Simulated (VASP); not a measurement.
OSZICAR of a VASP run for the elastic constants of VSi by finite differences (IBRION = 6; relaxed from the CsCl structure, space group Pm-3m). The numbered steps are small displacements and strains, not a relaxation:

OSZICAR:
```
...
DAV:  13    -0.157722930823E+02    0.31226E-07   -0.27098E-10  1580   0.209E-04
   6 F= -.15772293E+02 E0= -.15772414E+02  d E =0.363072E-03
       N       E                     dE             d eps       ncg     rms          rms(c)
DAV:   1    -0.160962587671E+02   -0.32397E+00   -0.65891E+00  3180   0.430E+01    0.599E+00
DAV:   2    -0.158656350269E+02    0.23062E+00   -0.24903E+00  3440   0.201E+01    0.279E+00
DAV:   3    -0.157798228734E+02    0.85812E-01   -0.44432E-01  3424   0.762E+00    0.895E-01
DAV:   4    -0.157688724926E+02    0.10950E-01   -0.39406E-02  3496   0.257E+00    0.326E-01
DAV:   5    -0.157683561817E+02    0.51631E-03   -0.19340E-03  3444   0.607E-01    0.101E-01
DAV:   6    -0.157683129169E+02    0.43265E-04   -0.19062E-04  3576   0.171E-01    0.392E-02
DAV:   7    -0.157683116158E+02    0.13011E-05   -0.14912E-05  3316   0.552E-02    0.445E-03
DAV:   8    -0.157683115857E+02    0.30113E-07   -0.19648E-07  2832   0.555E-03
   7 F= -.15768312E+02 E0= -.15768355E+02  d E =0.130906E-03
       N       E                     dE             d eps       ncg     rms          rms(c)
DAV:   1    -0.158846628965E+02   -0.11635E+00   -0.25233E+00  8996   0.274E+01    0.337E+00
DAV:   2    -0.158166987300E+02    0.67964E-01   -0.98242E-01 10328   0.124E+01    0.184E+00
DAV:   3    -0.157744866093E+02    0.42212E-01   -0.18627E-01 10372   0.497E+00    0.461E-01
DAV:   4    -0.157712263650E+02    0.32602E-02   -0.10260E-02  9964   0.103E+00    0.147E-01
DAV:   5    -0.157709740534E+02    0.25231E-03   -0.12899E-03 10524   0.485E-01    0.868E-02
DAV:   6    -0.157709404251E+02    0.33628E-04   -0.14529E-04 10312   0.155E-01    0.157E-02
DAV:   7    -0.157709384722E+02    0.19530E-05   -0.83131E-06 10300   0.354E-02    0.419E-03
DAV:   8    -0.157709384223E+02    0.49869E-07   -0.58511E-07 10268   0.710E-03
   8 F= -.15770938E+02 E0= -.15771004E+02  d E =0.195893E-03
       N       E                     dE             d eps       ncg     rms          rms(c)
DAV:   1    -0.158533221213E+02   -0.82384E-01   -0.13777E+00  9568   0.178E+01    0.212E+00
DAV:   2    -0.157834463199E+02    0.69876E-01   -0.84911E-02 10180   0.386E+00    0.833E-01
DAV:   3    -0.157714530492E+02    0.11993E-01   -0.26187E-02 10624   0.189E+00    0.202E-01
DAV:   4    -0.157710955098E+02    0.35754E-03   -0.20508E-03 10016   0.601E-01    0.685E-02
DAV:   5    -0.157709510304E+02    0.14448E-03   -0.11282E-04 10416   0.197E-01    0.227E-02
DAV:   6    -0.157709385660E+02    0.12464E-04   -0.19416E-05 10356   0.752E-02    0.943E-03
DAV:   7    -0.157709386096E+02   -0.43578E-07   -0.14116E-06 10504   0.157E-02    0.240E-03
DAV:   8    -0.157709385161E+02    0.93482E-07   -0.59556E-08  4952   0.415E-03
   9 F= -.15770939E+02 E0= -.15771004E+02  d E =0.196298E-03
       N       E                     dE             d eps       ncg     rms          rms(c)
DAV:   1    -0.158069377003E+02   -0.35999E-01   -0.11717E+00  9396   0.170E+01    0.123E+00
DAV:   2    -0.157805905371E+02    0.26347E-01   -0.38867E-02 10028   0.276E+00    0.595E-01
DAV:   3    -0.157714960224E+02    0.90945E-02   -0.14485E-02 10692   0.151E+00    0.202E-01
DAV:   4    -0.157709782948E+02    0.51773E-03   -0.18791E-03 10192   0.554E-01    0.987E-02
DAV:   5    -0.157709077611E+02    0.70534E-04   -0.75113E-04 10976   0.372E-01    0.191E-02
DAV:   6    -0.157709415186E+02   -0.33757E-04   -0.49304E-05  9488   0.911E-02    0.829E-03
DAV:   7    -0.157709393409E+02    0.21777E-05   -0.17677E-06 10716   0.193E-02    0.169E-03
DAV:   8    -0.157709385541E+02    0.78681E-06   -0.54501E-08  5368   0.321E-03    0.407E-04
DAV:   9    -0.157709385176E+02    0.36457E-07   -0.64876E-09  4848   0.108E-03
  10 F= -.15770939E+02 E0= -.15771004E+02  d E =0.196216E-03
       N       E                     dE             d eps       ncg     rms          rms(c)
DAV:   1    -0.158536356235E+02   -0.82697E-01   -0.13837E+00  9080   0.177E+01    0.212E+00
DAV:   2    -0.157835545711E+02    0.70081E-01   -0.84389E-02  9896   0.382E+00    0.835E-01
DAV:   3    -0.157716743664E+02    0.11880E-01   -0.28201E-02 10584   0.199E+00    0.257E-01
DAV:   4    -0.157711008120E+02    0.57355E-03   -0.29299E-03 10184   0.692E-01    0.695E-02
DAV:   5    -0.157709527602E+02    0.14805E-03   -0.14613E-04 10492   0.207E-01    0.240E-02
DAV:   6    -0.157709384496E+02    0.14311E-04   -0.21335E-05 10520   0.773E-02    0.980E-03
DAV:   7    -0.157709386150E+02   -0.16542E-06   -0.12202E-06 10336   0.152E-02    0.243E-03
DAV:   8    -0.157709385186E+02    0.96469E-07   -0.57189E-08  5000   0.399E-03
  11 F= -.15770939E+02 E0= -.15771004E+02  d E =0.196302E-03
       N       E                     dE             d eps       ncg     rms          rms(c)
DAV:   1    -0.157877304760E+02   -0.16792E-01   -0.11826E+00  9176   0.166E+01    0.126E+00
DAV:   2    -0.157676625589E+02    0.20068E-01   -0.38804E-02  9872   0.273E+00    0.591E-01
DAV:   3    -0.157668387216E+02    0.82384E-03   -0.14637E-02 10700   0.145E+00    0.188E-01
DAV:   4    -0.157682281361E+02   -0.13894E-02   -0.16798E-03 10188   0.536E-01    0.990E-02
DAV:   5    -0.157707031194E+02   -0.24750E-02   -0.78142E-04 10820   0.391E-01    0.163E-02
DAV:   6    -0.157709312651E+02   -0.22815E-03   -0.41443E-05  9160   0.847E-02    0.757E-03
DAV:   7    -0.157709374827E+02   -0.62176E-05   -0.94412E-07 11072   0.141E-02    0.143E-03
DAV:   8    -0.157709375185E+02   -0.35800E-07   -0.49778E-08  4984   0.306E-03
  12 F= -.15770938E+02 E0= -.15771003E+02  d E =0.196262E-03
       N       E                     dE             d eps       ncg     rms          rms(c)
DAV:   1    -0.158530682856E+02   -0.82131E-01   -0.14114E+00  9128   0.181E+01    0.212E+00
DAV:   2    -0.157835604827E+02    0.69508E-01   -0.87352E-02 10028   0.388E+00    0.836E-01
DAV:   3    -0.157715821719E+02    0.11978E-01   -0.27572E-02 10564   0.196E+00    0.236E-01
DAV:   4    -0.157710996043E+02    0.48257E-03   -0.25809E-03 10188   0.660E-01    0.687E-02
DAV:   5    -0.157709526558E+02    0.14695E-03   -0.12851E-04 10440   0.203E-01    0.237E-02
DAV:   6    -0.157709384840E+02    0.14172E-04   -0.20687E-05 10448   0.768E-02    0.960E-03
DAV:   7    -0.157709386200E+02   -0.13602E-06   -0.13174E-06 10468   0.154E-02    0.252E-03
DAV:   8    -0.157709385151E+02    0.10488E-06   -0.62327E-08  5096   0.415E-03    0.468E-04
DAV:   9    -0.157709385061E+02    0.90236E-08   -0.10302E-08  4824   0.123E-03
  13 F= -.15770939E+02 E0= -.15771004E+02  d E =0.196222E-03
       N       E                     dE             d eps       ncg     rms          rms(c)
DAV:   1    -0.157634406917E+02    0.74978E-02   -0.19249E+00  3528   0.359E+01    0.708E-01
DAV:   2    -0.157702710708E+02   -0.68304E-02   -0.14529E-01  3088   0.484E+00    0.430E-01
DAV:   3    -0.157692063337E+02    0.10647E-02   -0.10260E-02  3748   0.133E+00    0.158E-01
DAV:   4    -0.157705600040E+02   -0.13537E-02   -0.18168E-03  3532   0.535E-01    0.337E-02
DAV:   5    -0.157708526314E+02   -0.29263E-03   -0.92225E-05  3492   0.136E-01    0.161E-02
DAV:   6    -0.157709360490E+02   -0.83418E-04   -0.97882E-06  3740   0.580E-02    0.379E-03
DAV:   7    -0.157709405172E+02   -0.44681E-05   -0.91376E-07  3524   0.147E-02    0.195E-03
DAV:   8    -0.157709422409E+02   -0.17237E-05   -0.45191E-08  1740   0.436E-03    0.329E-04
DAV:   9    -0.157709425680E+02   -0.32708E-06   -0.10339E-08  1684   0.134E-03    0.127E-04
DAV:  10    -0.157709425868E+02   -0.18855E-07   -0.15194E-09  1676   0.524E-04
  14 F= -.15770943E+02 E0= -.15771050E+02  d E =0.321154E-03
       N       E                     dE             d eps       ncg     rms          rms(c)
DAV:   1    -0.157475771449E+02    0.23365E-01   -0.39381E+00  3528   0.534E+01    0.317E-01
DAV:   2    -0.157710750801E+02   -0.23498E-01   -0.25395E-01  3032   0.562E+00    0.124E-01
DAV:   3    -0.157709591474E+02    0.11593E-03   -0.18835E-03  3756   0.592E-01    0.486E-02
DAV:   4    -0.157709416425E+02    0.17505E-04   -0.12813E-04  3708   0.159E-01    0.143E-02
DAV:   5    -0.157709425899E+02   -0.94740E-06   -0.79849E-06  3460   0.445E-02    0.505E-03
DAV:   6    -0.157709426741E+02   -0.84219E-07   -0.27453E-07  3196   0.757E-03
  15 F= -.15770943E+02 E0= -.15771049E+02  d E =0.320387E-03
       N       E                     dE             d eps       ncg     rms          rms(c)
DAV:   1    -0.157614973821E+02    0.94452E-02   -0.13773E+00  3528   0.319E+01    0.129E-01
DAV:   2    -0.157709581045E+02   -0.94607E-02   -0.99352E-02  3024   0.358E+00    0.533E-02
DAV:   3    -0.157709449979E+02    0.13107E-04   -0.66290E-04  3788   0.399E-01    0.179E-02
DAV:   4    -0.157709452729E+02   -0.27503E-06   -0.36999E-05  3120   0.756E-02    0.766E-03
DAV:   5    -0.157709453755E+02   -0.10261E-06   -0.17286E-06  3716   0.226E-02    0.128E-03
DAV:   6    -0.157709453834E+02   -0.78571E-08   -0.42482E-08  1748   0.317E-03
  16 F= -.15770945E+02 E0= -.15771052E+02  d E =0.321230E-03
       N       E                     dE             d eps       ncg     rms          rms(c)
DAV:   1    -0.157713006314E+02   -0.35526E-03   -0.14984E-01  3044   0.225E+00    0.118E-01
DAV:   2    -0.157710748060E+02    0.22583E-03   -0.28817E-03  3608   0.581E-01    0.569E-02
DAV:   3    -0.157709445979E+02    0.13021E-03   -0.42535E-04  3352   0.156E-01    0.112E-02
DAV:   4    -0.157709459590E+02   -0.13611E-05   -0.27873E-05  3448   0.622E-02    0.869E-03
DAV:   5    -0.157709454748E+02    0.48419E-06   -0.82740E-07  3464   0.106E-02    0.180E-03
DAV:   6    -0.157709453794E+02    0.95401E-07   -0.30550E-07  3376   0.497E-03
  17 F= -.15770945E+02 E0= -.15771052E+02  d E =0.320968E-03
```

Task: Which electronic solver shows in the log?

Result: It is blocked Davidson (ALGO = Normal, or the opening steps of other solvers). The INCAR had ALGO = Normal.

Task: How was spin treated?

Result: Without spin polarisation: there is no mag entry.

Task: Can the final energy be trusted as converged?

Result: Self-consistency was reached, but the last energy is that of a crystal with one atom displaced. The undisplaced crystal lies lower, at -15.77173 eV. The run used EDIFF = 1E-7, NELM = 100 (PBEsol GGA, plane waves, VASP's PBE PAW potentials (set 64)).

The structure was generated: VSi was put into the CsCl type (Pm-3m), which need not be its known phase. It was relaxed first, with its cubic symmetry held, and is mechanically unstable: the run gives C11 = 83 GPa, below C12 = 239 GPa. The run is not spin-polarised, so no magnetic state was tried. The electron count is odd and the run is not spin-polarised, which forces a metal.
